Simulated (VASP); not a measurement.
Calculation: PBEsol GGA, VASP's PBE PAW potentials (set 64) (plane waves; VASP).

VASP ran on this input.

File KPOINTS:
```
k-points along high-symmetry lines
10
Line-mode
Reciprocal
  0.000000   0.000000   0.000000 ! GAMMA
  0.500000   0.000000   0.000000 ! M

  0.500000   0.000000   0.000000 ! M
  0.333333   0.333333   0.000000 ! K

  0.333333   0.333333   0.000000 ! K
  0.000000   0.000000   0.000000 ! GAMMA

  0.000000   0.000000   0.000000 ! GAMMA
  0.000000   0.000000   0.500000 ! A

  0.000000   0.000000   0.500000 ! A
  0.500000   0.000000   0.500000 ! L

  0.500000   0.000000   0.500000 ! L
  0.333333   0.333333   0.500000 ! H

  0.333333   0.333333   0.500000 ! H
  0.000000   0.000000   0.500000 ! A

  0.500000   0.000000   0.500000 ! L
  0.500000   0.000000   0.000000 ! M

  0.333333   0.333333   0.500000 ! H
  0.333333   0.333333   0.000000 ! K
```

**POSCAR**
```
GaS
1
    3.5629711569     0.0000000000    -0.0000000000
   -1.7814855785     3.0856234140     0.0000000000
   -0.0000000000     0.0000000000    15.7051073595
Ga S
4 4
Direct
  0.3333330000   0.6666670000   0.1725349470
  0.6666670000   0.3333330000   0.6725349470
  0.6666670000   0.3333330000   0.8274650530
  0.3333330000   0.6666670000   0.3274650530
  0.3333330000   0.6666670000   0.6033420190
  0.6666670000   0.3333330000   0.1033420190
  0.6666670000   0.3333330000   0.3966579810
  0.3333330000   0.6666670000   0.8966579810
```

INCAR:
```
! general
SYSTEM  = GaS
PREC    = Accurate
ENCUT   = 400
LREAL   = .FALSE.   ! projection in real space or not
LASPH   = .TRUE.
ICHARG  = 11

! electronic loop
EDIFF   = 1E-7   ! SCF stop (eV)
NELM    = 100
ALGO    = Normal   ! blocked Davidson
LMAXMIX = 4   ! l cut-off of mixed one-centre charges

! smearing
ISMEAR  = 0   ! Gaussian
SIGMA   = 0.05   ! width (eV)

! functional
GGA     = PS

! output
LWAVE   = .FALSE.
LCHARG  = .FALSE.
LORBIT  = 11   ! lm-projected
```

POTCAR, in this order: Ga_d S (PBE.64 set). Program: vasp_std. Read from the step before: CHGCAR.

The resulting files:

**OSZICAR**
```
       N       E                     dE             d eps       ncg     rms          rms(c)
DAV:   1     0.695611249505E+03    0.69561E+03   -0.30593E+04  8610   0.215E+03
DAV:   2     0.876613738042E+02   -0.60795E+03   -0.59142E+03  8676   0.582E+02
DAV:   3    -0.257963645547E+02   -0.11346E+03   -0.10831E+03  9919   0.174E+02
DAV:   4    -0.337074731149E+02   -0.79111E+01   -0.78449E+01 10003   0.479E+01
DAV:   5    -0.340231641809E+02   -0.31569E+00   -0.31476E+00 11732   0.885E+00
DAV:   6    -0.340306748264E+02   -0.75106E-02   -0.75083E-02 10884   0.132E+00
DAV:   7    -0.340308762551E+02   -0.20143E-03   -0.20140E-03 11855   0.215E-01
DAV:   8    -0.340308792377E+02   -0.29826E-05   -0.29825E-05 10631   0.268E-02
DAV:   9    -0.340308793407E+02   -0.10305E-06   -0.10301E-06  9187   0.384E-03
DAV:  10    -0.340308793444E+02   -0.36180E-08   -0.35475E-08  6232   0.123E-03
   1 F= -.34030879E+02 E0= -.34030879E+02  d E =-.660993E-11
```

OUTCAR:
```
 val. band max:        3.7328026553   @ k =   0.0000   0.0000   0.0000

 cond. band min:       5.3486608383   @ k =   0.5000   0.0000   0.0000



 k-point     1 :       0.0000    0.0000    0.0000
  band No.  band energies     occupation
      1     -11.1257      2.00000
      2     -11.1215      2.00000
      3     -10.9795      2.00000
      4     -10.9795      2.00000
      5     -10.9794      2.00000
      6     -10.9794      2.00000
      7     -10.9203      2.00000
      8     -10.9203      2.00000
      9     -10.9203      2.00000
     10     -10.9203      2.00000
     11     -10.8898      2.00000
     12     -10.8898      2.00000
     13     -10.8895      2.00000
     14     -10.8895      2.00000
     15     -10.8705      2.00000
     16     -10.8477      2.00000
     17     -10.7303      2.00000
     18     -10.7303      2.00000
     19     -10.7301      2.00000
     20     -10.7301      2.00000
     21     -10.4379      2.00000
     22     -10.2904      2.00000
     23     -10.0856      2.00000
     24      -9.9333      2.00000
     25      -3.2249      2.00000
     26      -2.8356      2.00000
     27      -0.7986      2.00000
     28       0.2468      2.00000
     29       2.2609      2.00000
     30       2.2609      2.00000
     31       2.3398      2.00000
     32       2.3399      2.00000
     33       2.3602      2.00000
     34       2.3602      2.00000
     35       2.3868      2.00000
     36       2.4420      2.00000
     37       2.4420      2.00000
     38       3.7328      2.00000
     39       5.5661      0.00000
     40       6.2051      0.00000
     41       6.7077      0.00000
     42       6.8675      0.00000
     43       8.4760      0.00000
     44       8.4890      0.00000
     45       8.5650      0.00000

 k-point     2 :       0.0556    0.0000    0.0000
  band No.  band energies     occupation
      1     -11.1290      2.00000
      2     -11.1242      2.00000
      3     -10.9925      2.00000
      4     -10.9905      2.00000
...
```

The density is held fixed in this step, so its total energy and stress have no physical meaning. Without a dispersion term in the relaxation, distances and binding between the weakly bound layers, chains or molecules are unreliable, and so is what depends on them.

The structure was generated: GaS was put into the beta-GaS type (P6_3/mmc), which need not be its known phase. It was relaxed first.
